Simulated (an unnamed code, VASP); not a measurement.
# GaN: VASP beside the unnamed code, part 2 of 2

Wanted: the spread between two codes on one cell, functional and k mesh. Of the first pair: The cell is taken from a series of runs on this material, whose earlier steps may have relaxed, scaled, displaced or heated it; both programs get it as it stands.

VASP 6.6.1 and the unnamed code.

So far: The structure; VASP: relaxation of cell and atoms, PBEsol; the unnamed code: relaxation of cell and atoms, PBEsol; Comparison.

## Step 5: unnamed code: relaxation, PBEsol

Level of this step: the unnamed code beside VASP: Kohn-Sham DFT, plane waves, PBEsol (unnamed code).

This run makes the geometry at which the two programs are then compared.

The structure compared here is the end of the unnamed-code relaxation.

input.yaml

```yaml
crystal:
  lattice:
    - [0.0, 2.1100567765, 2.1100567765]
    - [2.1100567765, 0.0, 2.1100567765]
    - [2.1100567765, 2.1100567765, 0.0]
  atoms:
    - { symbol: Ga, position: [0.0, 0.0, 0.0] }
    - { symbol: "N", position: [0.5, 0.5, 0.5] }
kpoints:
  mp_grid: { grid: [11, 11, 11] }
scf:
  occupations: { method: fermi_dirac, width: 0.02 }
hamiltonian:
  xc: pbesol
  pseudopotentials: { kind: paw, paw: { folder: soft_1 }, xc_functional: pbe }
basis:
  ecutwfc: 600
output:
  forces: true
  stress: true
  write_density: true
  write_potential: true
  elf: true
  volumetric_format: npy
relax:
  f_tol: 0.005
  max_steps: 70
  cell: { stress_tol: 0.02, p_target: 5 }
```

Launch:

```sh
$ dft run input.yaml --threads 4 --pin off --max-ram 10240MiB --backend cpu --events-out ev --progress --plain --runs-dir out
```

Numbers of over 12 decimals in the logs are rounded to 6 here.

Output:

```text
[...]
Crystal: 2 atoms, lattice volume = 18.789 Å³
Basis set: ecut = 600 eV, 609 PW (Γ), exchange–correlation on 48×48×48 points (8 copies of the dense FFT grid, shifted against one another)
Bands: 13, of which v1, the nominal top of the filled ones, is band 9 counted from 1 (8 counted from 0)
Symmetry: 48 space group operations
[...]
k-points: 56 of 1331
[...]
k-point 55: bands = [... 5 lower, 2.2382, 7.7161, 7.7221, 9.4789, 18.6274, 22.9280, 24.1392, 24.3330]
--- Relaxed structure (4 steps of the walk, 4 accepted, 1 SCFs on fresh bases) ---
[...]
cell:  # Å, volume = 18.4074 Å³
    - [0, 2.095661, 2.095661]
    - [2.095661, 0, 2.095661]
    - [2.095661, 2.095661, 0]
  atoms:
    - { symbol: Ga, position: [0, 0, 0] }
    - { symbol: N, position: [0.500000, 0.500000, 0.500000] }
[key lines of the parts left out:]
SCF converged after 7 iterations
Free energy (F): -4121.992341 eV
Fermi energy:    13.917276 eV
P = ⅓ Tr σ = 4.9980 GPa (49.980 kbar)
```

Together with a second run for the bands (not shown), it took 3.3 s on 4 threads of Arm Neoverse V1, shared host.

## Step 6: VASP: single point, PBEsol, pair 2

The same cell, functional, mesh and smearing now go to VASP, with its own data sets.

INCAR

```
SYSTEM = GaN
PREC = Accurate
ENCUT = 600
EDIFF = 1E-06
NELM = 120
ISMEAR = -1
SIGMA = 0.02
LREAL = .FALSE.
ALGO = Normal
GGA = PS
NBANDS = 15
LORBIT = 11
LWAVE = .FALSE.
LCHARG = .FALSE.
ISIF = 2
LASPH = .TRUE.
GGA_COMPAT = .FALSE.
EFERMI = MIDGAP
```

POSCAR

```
GaN
1.0
    0.0000000000      2.0956610248      2.0956610248
    2.0956610248      0.0000000000      2.0956610248
    2.0956610248      2.0956610248      0.0000000000
Ga N
1 1
Direct
    0.0000000000      0.0000000000      0.0000000000
    0.5000000000      0.5000000000      0.5000000000
```

KPOINTS

```
Automatic mesh
0
Gamma
11 11 11
0 0 0
```

PAW data sets: Ga_d and N (PBE family, release 64).

Launch:

```sh
$ mpirun -np 1 vasp_std
```

Output:

```text
[banner, memory and clock lines left out]
running    1 mpi-ranks, on    1 nodes
[...]
[... a notice as in an earlier step ...]

 LDA part: xc-table for (Slater+PW92), standard interpolation
 POSCAR, INCAR and KPOINTS ok, starting setup
[...]
entering main loop
       N       E                     dE             d eps       ncg     rms          rms(c)
DAV:   1     0.809284797406E+02    0.80928E+02   -0.10250E+04  1927   0.246E+03
DAV:   2    -0.863585630089E+01   -0.89564E+02   -0.83368E+02  1897   0.357E+02
DAV:   3    -0.138524169239E+02   -0.52166E+01   -0.51913E+01  1876   0.754E+01
DAV:   4    -0.139084847553E+02   -0.56068E-01   -0.56050E-01  2038   0.828E+00
[...]
DAV:  10    -0.122546495720E+02    0.84413E-04   -0.47804E-04  2051   0.305E-01    0.135E-02
DAV:  11    -0.122546497163E+02   -0.14429E-06   -0.30080E-05  1960   0.573E-02    0.121E-02
DAV:  12    -0.122546504448E+02   -0.72852E-06   -0.77224E-07  1455   0.203E-02
   1 F= -.12254650E+02 E0= -.12254650E+02  d E =-.198131E-10
```

Parts of OUTCAR (step 6):

```text
  Total        0.5914210      0.5914210      0.5914210     -0.0000000      0.0000000     -0.0000000
  in kB       51.4771174     51.4771174     51.4771174     -0.0000000      0.0000000     -0.0000000
  external PRESSURE =      51.4771174 kB  Pullay stress =       0.0000000 kB

 POSITION                                       TOTAL-FORCE (eV/Angst)
 -----------------------------------------------------------------------------------
      0.00000      0.00000      0.00000        -0.000000     -0.000000      0.000000
      2.09566      2.09566      2.09566         0.000000      0.000000      0.000000
 -----------------------------------------------------------------------------------
    total drift:                                0.000000     -0.000000     -0.000000

  FREE ENERGIE OF THE ION-ELECTRON SYSTEM (eV)
  ---------------------------------------------------
  free  energy   TOTEN  =       -12.2546504448 eV

  energy  without entropy=      -12.2546504448  energy(sigma->0) =      -12.25465044

[... 1 part as in an earlier step ...]

[... 2 further parts left out ...]
[key lines of the parts left out:]
E-fermi :   8.5073
```

The run ends at a pressure of 5.15 GPa.

## Step 7: Differences

What differs besides the data sets and the points named for the pairs above, as far as they apply: the unnamed code's pressure holds a Pulay correction, VASP's none. Total energies have different zeros and are not compared.

The two programs side by side:

```
              quantity  unnamed  VASP  difference
        pressure (GPa)    5.00   5.15       -0.15
gap on the k mesh (eV)   0.822  0.811      +0.011
```

A gap on the mesh is an upper bound, since the band edges may lie between its points.

## Step 8: unnamed code: relaxation, PBEsol

This run makes the geometry at which the two programs are then compared. The cell compared in this pair holds 17.75 Å³, against 18.41 Å³ for the pair before.

The structure compared here is the end of the unnamed-code relaxation.

input.yaml: that of step 5 with these lines changed.

```diff
@@ -27,2 +27,2 @@
   max_steps: 70
-  cell: { stress_tol: 0.02, p_target: 5 }
+  cell: { stress_tol: 0.02, p_target: 15 }
```

Launch:

```sh
$ dft run input.yaml --threads 4 --pin off --max-ram 10240MiB --backend cpu --events-out ev --progress --plain --runs-dir out
```

Output:

```text
[...]
Crystal: 2 atoms, lattice volume = 18.789 Å³
Basis set: ecut = 600 eV, 609 PW (Γ), exchange–correlation on 48×48×48 points (8 copies of the dense FFT grid, shifted against one another)
Bands: 13, of which v1, the nominal top of the filled ones, is band 9 counted from 1 (8 counted from 0)
Symmetry: 48 space group operations
[...]
k-points: 56 of 1331
[...]
k-point 55: bands = [... 5 lower, 2.9598, 8.1675, 8.2119, 10.0366, 19.5829, 23.8503, 25.0526, 25.3071]
--- Relaxed structure (4 steps of the walk, 4 accepted, 1 SCFs on fresh bases) ---
[...]
cell:  # Å, volume = 17.7535 Å³
    - [0, 2.070544, 2.070544]
    - [2.070544, 0, 2.070544]
    - [2.070544, 2.070544, 0]
  atoms:
    - { symbol: Ga, position: [0, 0, 0] }
    - { symbol: N, position: [0.500000, 0.500000, 0.500000] }
[key lines of the parts left out:]
SCF converged after 9 iterations
Free energy (F): -4121.952219 eV
Fermi energy:    14.702558 eV
P = ⅓ Tr σ = 14.9842 GPa (149.842 kbar)
```

Together with a second run for the bands (not shown), it took 3.4 s on 4 threads of Arm Neoverse V1, shared host.

## Step 9: VASP: single point, PBEsol, pair 3

The same cell, functional, mesh and smearing now go to VASP, with its own data sets.

INCAR is that of step 6.

POSCAR

```
GaN
1.0
    0.0000000000      2.0705443629      2.0705443629
    2.0705443629      0.0000000000      2.0705443629
    2.0705443629      2.0705443629      0.0000000000
Ga N
1 1
Direct
    0.0000000000      0.0000000000      0.0000000000
    0.5000000000      0.5000000000      0.5000000000
```

KPOINTS is that of step 6.

Launch:

```sh
$ mpirun -np 1 vasp_std
```

Output:

```text
[... set-up lines as in an earlier step ...]
 entering main loop
       N       E                     dE             d eps       ncg     rms          rms(c)
DAV:   1     0.779113357654E+02    0.77911E+02   -0.10362E+04  1984   0.250E+03
DAV:   2    -0.904867124948E+01   -0.86960E+02   -0.80830E+02  1946   0.348E+02
DAV:   3    -0.138629298666E+02   -0.48143E+01   -0.47947E+01  1855   0.734E+01
DAV:   4    -0.139153664871E+02   -0.52437E-01   -0.52427E-01  2108   0.806E+00
[...]
DAV:  10    -0.122121798283E+02    0.78827E-04   -0.39567E-04  2058   0.280E-01    0.135E-02
DAV:  11    -0.122121807017E+02   -0.87346E-06   -0.29612E-05  1982   0.636E-02    0.138E-02
DAV:  12    -0.122121813736E+02   -0.67182E-06   -0.38269E-07  1491   0.151E-02
   1 F= -.12212181E+02 E0= -.12212181E+02  d E =-.727276E-13
```

From OUTCAR (step 9):

```text
  Total        1.6831330      1.6831330      1.6831330      0.0000000      0.0000000     -0.0000000
  in kB      151.8956702    151.8956702    151.8956702      0.0000000      0.0000000     -0.0000000
  external PRESSURE =     151.8956702 kB  Pullay stress =       0.0000000 kB

 POSITION                                       TOTAL-FORCE (eV/Angst)
 -----------------------------------------------------------------------------------
      0.00000      0.00000      0.00000         0.000000      0.000000      0.000000
      2.07054      2.07054      2.07054         0.000000      0.000000      0.000000
 -----------------------------------------------------------------------------------
    total drift:                                0.000000     -0.000000     -0.000000

  FREE ENERGIE OF THE ION-ELECTRON SYSTEM (eV)
  ---------------------------------------------------
  free  energy   TOTEN  =       -12.2121813736 eV

  energy  without entropy=      -12.2121813736  energy(sigma->0) =      -12.21218137

[... 1 part as in an earlier step ...]

[... 2 further parts left out ...]
[key lines of the parts left out:]
E-fermi :   9.0973
```

The run ends at a pressure of 15.19 GPa.

## Step 10: Side by side

Both answers:

```
              quantity  unnamed  VASP  difference
        pressure (GPa)   14.98  15.19       -0.21
gap on the k mesh (eV)   1.056  1.044      +0.011
```

A gap on the mesh is an upper bound, since the band edges may lie between its points.

## Step 11: Results

```json
{
 "difference in volume (relaxation of cell and atoms, PBEsol)": "-0.100 %",
 "difference in gap on the k mesh (single point, PBEsol, pair 2)": "0.011 eV",
 "difference in gap on the k mesh (single point, PBEsol, pair 3)": "0.011 eV"
}
```

What this shows: The difference in gap on the k mesh is 0.011 eV (single point, PBEsol, pair 3), within the 0.08 eV picked in this series as the mark of a large difference. 1 further pair of this series is not shown here. How closely two codes agree says nothing of how well the functional describes the real material.

[Lines on the potential files, build, host, timing and source positions are cut from VASP's logs without a mark.]

[Logs are printed without paths, hosts, clocks, repeated set-up lines and the standing remarks that a program may print on its own settings, such as how far it seeks lower states.]

[Hosts, paths, dates, database ids (printed as entryN), source tags and the programs' standing remarks are cut or masked in the printed files.]

[VASP runs that did not converge can be left out without a line of their own.]
